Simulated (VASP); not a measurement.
Calculation: PBE GGA, VASP's PBE PAW potentials (set 64) (plane waves; VASP).

VASP ran on this input.

**KPOINTS**
```
Automatic
0
Gamma
8 8 1
0 0 0
```

INCAR:
```
ALGO = Normal
DIPOL = 0.5 0.5 0.5
EDIFF = 1E-6
ENCUT = 400
GGA = PE
IDIPOL = 3
ISMEAR = 1
LASPH = .TRUE.
LCHARG = .FALSE.
LDIPOL = .TRUE.
LMAXMIX = 4
LORBIT = 11
LREAL = .FALSE.
LVHAR = .TRUE.
LWAVE = .FALSE.
NELM = 100
NELMIN = 4
PREC = Normal
SIGMA = 0.1
SYSTEM = CoSi2(111) slab
```

### POSCAR
```
CoSi2(111) slab
30.4681850
  0.1243754683   0.0000000000   0.0000000000
 -0.0621877341   0.1077123166   0.0000000000
  0.0000000000   0.0000000000   1.0000000074
Si Co
10 5
Cartesian
  0.0000000000   0.0000000000   0.2758300620
  0.0621877963   0.0359040696   0.3729754785
 -0.0000000622   0.0718082470   0.3226568968
 -0.0000000622   0.0718082470   0.4751551696
  0.0000000000   0.0000000000   0.4235689840
 -0.0621877341   0.1077123166   0.5764310233
  0.0621877963   0.0359040696   0.5248448378
  0.0621877963   0.0359040696   0.6773431106
 -0.0000000622   0.0718082470   0.6270245288
  0.1243754683   0.0000000000   0.7241699453
  0.0621877963   0.0359040696   0.2971950701
 -0.0000000622   0.0718082470   0.3989888611
  0.0000000000   0.0000000000   0.5000000037
  0.0621877963   0.0359040696   0.6010111462
 -0.0000000622   0.0718082470   0.7028049373
```

POTCAR, in this order: Si Co (PBE.64 set). Program: vasp_std. Read from the step before: WAVECAR.

**Question.** What does the run give for the energy per atom (σ→0), band gap (on the k-mesh)?

**Answer.** 
energy per atom (σ→0): -6.280 eV/atom
band gap (on the k-mesh): none (metal, semimetal or under 0.01 eV)

File OSZICAR:
```
...
DAV:   4    -0.942033609722E+02   -0.17893E-02   -0.21839E-02  1538   0.115E+00    0.189E-01
DAV:   5    -0.942030852579E+02    0.27571E-03   -0.25997E-03  1472   0.738E-01    0.640E-02
DAV:   6    -0.942030760180E+02    0.92399E-05   -0.40565E-04  1426   0.212E-01    0.301E-02
DAV:   7    -0.942030651058E+02    0.10912E-04   -0.53802E-05  1528   0.102E-01    0.116E-02
DAV:   8    -0.942030658741E+02   -0.76828E-06   -0.12476E-05  1368   0.308E-02    0.972E-03
DAV:   9    -0.942030669014E+02   -0.10274E-05   -0.48610E-06   996   0.209E-02    0.451E-03
DAV:  10    -0.942030671931E+02   -0.29174E-06   -0.15262E-06   727   0.163E-02
   1 F= -.94203067E+02 E0= -.94201586E+02  d E =-.444339E-02
```

The cell is a thin slab with vacuum, built from CoSi2 (fluorite): (111) face. The run is not spin-polarised, so no magnetic state was tried.
